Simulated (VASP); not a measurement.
Output of a VASP run:

**OSZICAR**
```
       N       E                     dE             d eps       ncg     rms          rms(c)
DAV:   1     0.627669160267E+01    0.62767E+01   -0.28565E+03   320   0.733E+02
DAV:   2    -0.912227314159E+01   -0.15399E+02   -0.15316E+02   456   0.681E+01
DAV:   3    -0.944694254413E+01   -0.32467E+00   -0.32467E+00   400   0.112E+01
DAV:   4    -0.944865123415E+01   -0.17087E-02   -0.17087E-02   536   0.898E-01
DAV:   5    -0.944865254599E+01   -0.13118E-05   -0.13118E-05   392   0.245E-02    0.358E+00
DAV:   6    -0.895931767234E+01    0.48933E+00   -0.11948E+00   336   0.462E+00    0.205E+00
DAV:   7    -0.888814529013E+01    0.71172E-01   -0.40485E-01   400   0.288E+00    0.944E-01
DAV:   8    -0.888806232866E+01    0.82961E-04   -0.10228E-02   360   0.763E-01    0.234E-01
DAV:   9    -0.888806198016E+01    0.34851E-06   -0.98135E-05   480   0.778E-02    0.161E-01
DAV:  10    -0.888813726062E+01   -0.75280E-04   -0.15869E-04   352   0.763E-02    0.607E-02
DAV:  11    -0.888813313404E+01    0.41266E-05   -0.57903E-06   416   0.130E-02    0.332E-02
DAV:  12    -0.888813172710E+01    0.14069E-05   -0.10590E-05   344   0.154E-02    0.441E-03
DAV:  13    -0.888813181648E+01   -0.89380E-07   -0.41987E-07   400   0.391E-03
   1 F= -.98122660E+01 E0= -.98122660E+01  d E =0.000000E+00
```

### OUTCAR
```
------------------------ aborting loop because EDIFF is reached ----------------------------------------
 Edisp (eV)   -0.92413
  FORCE on cell =-STRESS in cart. coord.  units (eV):
  Direction    XX          YY          ZZ          XY          YZ          ZX
  --------------------------------------------------------------------------------------
  Total      -0.00450    -0.00450    -0.00450    -0.00000     0.00000    -0.00000
  in kB      -0.11713    -0.11713    -0.11713    -0.00000     0.00000    -0.00000
  external pressure =       -0.12 kB  Pullay stress =        0.00 kB
  volume of cell :       61.60
      direct lattice vectors                 reciprocal lattice vectors
     0.000000000  3.134691802  3.134691802    -0.159505314  0.159505314  0.159505314
     3.134691802  0.000000000  3.134691802     0.159505314 -0.159505314  0.159505314
     3.134691802  3.134691802  0.000000000     0.159505314  0.159505314 -0.159505314
  FREE ENERGIE OF THE ION-ELECTRON SYSTEM (eV)
  ---------------------------------------------------
  free  energy   TOTEN  =        -9.8122659919 eV

  energy  without entropy=       -9.8122659919  energy(sigma->0) =       -9.81226599

 total charge

# of ion       s       p       d       tot
------------------------------------------
    1        0.183   0.149   0.026   0.358
    2        0.183   0.149   0.026   0.358
    3        0.753   0.974   0.000   1.728
--------------------------------------------------
tot          1.120   1.273   0.052   2.445

 Electric field gradients after diagonalization (V/A^2)
 (convention: |V_zz| > |V_xx| > |V_yy|)
----------------------------------------------------------------------
 ion       V_xx      V_yy      V_zz     asymmetry (V_yy - V_xx)/ V_zz
----------------------------------------------------------------------
   1       0.000     0.000    -0.000       0.000
   2       0.000     0.000    -0.000       0.000
   3      -0.000    -0.000     0.000       0.000
```
(Selected blocks of OUTCAR.)

POSCAR:
```
Mg2Si
1
   -0.0000000000     3.1346918022     3.1346918022
    3.1346918022     0.0000000000     3.1346918022
    3.1346918022     3.1346918022    -0.0000000000
Mg Si
2 1
Direct
  0.2500000000   0.2500000000   0.2500000000
  0.7500000000   0.7500000000   0.7500000000
  1.0000000000   1.0000000000   0.0000000000
```

Question: Reconstruct the remaining input files.

Answer: One answer among several that fit: the input of the run itself, PBE GGA with D3 dispersion (Becke-Johnson damping), plane waves, VASP's PBE PAW potentials (set 64).

### KPOINTS
```
Automatic mesh
0
Gamma
7 7 7
0 0 0
```

**INCAR**
```
! general
SYSTEM  =  Mg2Si
PREC    =  Accurate
ENCUT   =  520   ! plane-wave cut-off (eV)
LREAL   =  F   ! projection in real space or not
LASPH   =  T   ! aspherical one-centre terms

! electronic loop
EDIFF   =  1E-7
NELM    =  100   ! most electronic steps
ALGO    =  Normal

! smearing
ISMEAR  =  -5

! functional
GGA     =  PE   ! PBE
IVDW    =  12

! ions
ISIF    =  2   ! forces and stress, cell fixed

! output
LWAVE   =  F
LCHARG  =  T
LORBIT  =  11
NEDOS   =  601   ! DOS grid

! other
LEFG    =  T
```

POTCAR, in this order: Mg Si (PBE.64 set). Program: vasp_std.

The compound is Mg2Si in the antifluorite structure. It was relaxed first.
